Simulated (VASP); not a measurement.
All values below come from PBE GGA, VASP's PBE PAW potentials (set 64) (plane waves; VASP).

The input files of a VASP run:

**KPOINTS**
```
Regular mesh
0
gamma
 1 1 1
0 0 0
```

### INCAR
```
SYSTEM = CoSi63
PREC = Normal
ENCUT = 400
EDIFF = 1E-5
NELM = 100
ALGO = Fast
LREAL = Auto
LASPH = .TRUE.
ISMEAR = 0
SIGMA = 0.05
GGA = PE
LMAXMIX = 4
ISPIN = 2
MAGMOM = 0.0 0.0 0.0 0.0 0.0 0.0 0.0 0.0 0.0 0.0 0.0 0.0 0.0 0.0 0.0 0.0 0.0 0.0 0.0 0.0 0.0 0.0 0.0 0.0 0.0 0.0 0.0 0.0 0.0 0.0 0.0 0.0 0.0 0.0 0.0 0.0 0.0 0.0 0.0 0.0 0.0 0.0 0.0 0.0 0.0 0.0 0.0 0.0 0.0 0.0 0.0 0.0 0.0 0.0 0.0 0.0 0.0 0.0 0.0 0.0 0.0 0.0 0.0 3.0
LORBIT = 10
LWAVE = .FALSE.
LCHARG = .FALSE.
NELMIN = 4
ISYM = 0
NELECT = 259.0
IBRION = 2
ISIF = 2
NSW = 60
EDIFFG = -0.03
```

### POSCAR
```
CoSi63
1
   10.9370747000     0.0000000000     0.0000000000
    0.0000000000    10.9370747000     0.0000000000
   -0.0000000000    -0.0000000000    10.9370747000
Si Co
63 1
Direct
  0.5000000000   0.0000000000   0.0000000000
  0.6250000000   0.1250000000   0.1250000000
  0.7500000000   0.2500000000   0.0000000000
  0.8750000000   0.3750000000   0.1250000000
  0.7500000000   0.0000000000   0.2500000000
  0.8750000000   0.1250000000   0.3750000000
  0.0000000000   0.0000000000   0.0000000000
  0.1250000000   0.1250000000   0.1250000000
  0.2500000000   0.2500000000   0.0000000000
  0.3750000000   0.3750000000   0.1250000000
  0.5000000000   0.5000000000   0.0000000000
  0.6250000000   0.6250000000   0.1250000000
  0.7500000000   0.7500000000   0.0000000000
  0.8750000000   0.8750000000   0.1250000000
  0.2500000000   0.0000000000   0.2500000000
  0.3750000000   0.1250000000   0.3750000000
  0.5000000000   0.2500000000   0.2500000000
  0.6254290000   0.3793020000   0.3786580000
  0.7500000000   0.5000000000   0.2500000000
  0.8750000000   0.6250000000   0.3750000000
  0.5000000000   0.0000000000   0.5000000000
  0.6250000000   0.1250000000   0.6250000000
  0.7500000000   0.2500000000   0.5000000000
  0.8750000000   0.3750000000   0.6250000000
  0.7500000000   0.0000000000   0.7500000000
  0.8750000000   0.1250000000   0.8750000000
  0.0000000000   0.5000000000   0.0000000000
  0.1250000000   0.6250000000   0.1250000000
  0.2500000000   0.7500000000   0.0000000000
  0.3750000000   0.8750000000   0.1250000000
  0.0000000000   0.2500000000   0.2500000000
  0.1250000000   0.3750000000   0.3750000000
  0.2500000000   0.5000000000   0.2500000000
  0.3759740000   0.6267570000   0.3753710000
  0.5000000000   0.7500000000   0.2500000000
  0.6250000000   0.8750000000   0.3750000000
  0.0000000000   0.0000000000   0.5000000000
  0.1250000000   0.1250000000   0.6250000000
  0.2500000000   0.2500000000   0.5000000000
  0.3761170000   0.3793120000   0.6265250000
  0.6228090000   0.6212300000   0.6266010000
  0.7500000000   0.7500000000   0.5000000000
  0.8750000000   0.8750000000   0.6250000000
  0.2500000000   0.0000000000   0.7500000000
  0.3750000000   0.1250000000   0.8750000000
  0.5000000000   0.2500000000   0.7500000000
  0.6250000000   0.3750000000   0.8750000000
  0.7500000000   0.5000000000   0.7500000000
  0.8750000000   0.6250000000   0.8750000000
  0.0000000000   0.7500000000   0.2500000000
  0.1250000000   0.8750000000   0.3750000000
  0.0000000000   0.5000000000   0.5000000000
  0.1250000000   0.6250000000   0.6250000000
  0.2500000000   0.7500000000   0.5000000000
  0.3750000000   0.8750000000   0.6250000000
  0.0000000000   0.2500000000   0.7500000000
  0.1250000000   0.3750000000   0.8750000000
  0.2500000000   0.5000000000   0.7500000000
  0.3750000000   0.6250000000   0.8750000000
  0.5000000000   0.7500000000   0.7500000000
  0.6250000000   0.8750000000   0.8750000000
  0.0000000000   0.7500000000   0.7500000000
  0.1250000000   0.8750000000   0.8750000000
  0.4995110000   0.4974630000   0.5035510000
```

POTCAR, in this order: Si Co (PBE.64 set). Program: vasp_gam.

The cell is charged, with a uniform compensating background. The supercell is sampled at Γ alone, which is coarse: total energies, pressure and levels can be off, energies of defects by several tenths of an eV.

Task: What does the run give for the energy per atom (σ→0), cell moment?

Result: 
| Property | Value |
|---|---|
| energy per atom (σ→0) | -5.520 eV/atom |
| cell moment | 0.00 μB |

OSZICAR:
```
...
   7 F= -.35332006E+03 E0= -.35329375E+03  d E =-.661875E-02  mag=     0.0002
       N       E                     dE             d eps       ncg     rms          rms(c)
DAV:   1    -0.353320983738E+03   -0.92904E-03   -0.53553E-02   672   0.422E-01    0.921E-02
RMM:   2    -0.353321149239E+03   -0.16550E-03   -0.18404E-03   656   0.110E-01    0.415E-02
RMM:   3    -0.353321238784E+03   -0.89545E-04   -0.45210E-04   669   0.628E-02    0.915E-02
RMM:   4    -0.353321178861E+03    0.59923E-04   -0.23387E-04   643   0.455E-02    0.253E-02
RMM:   5    -0.353321177263E+03    0.15985E-05   -0.34677E-05   489   0.169E-02
   8 F= -.35332118E+03 E0= -.35329486E+03  d E =-.111942E-02  mag=     0.0001
```

The cell is a supercell with a defect, built from Si (diamond): Co_Si, charge +2. With 259 electrons, an odd number, a zero moment can't be a closed shell: the smearing spreads the unpaired electron evenly over both spins. The run thus lost its starting moment and doesn't show that the defect is non-magnetic; a spin-polarised state may lie lower.
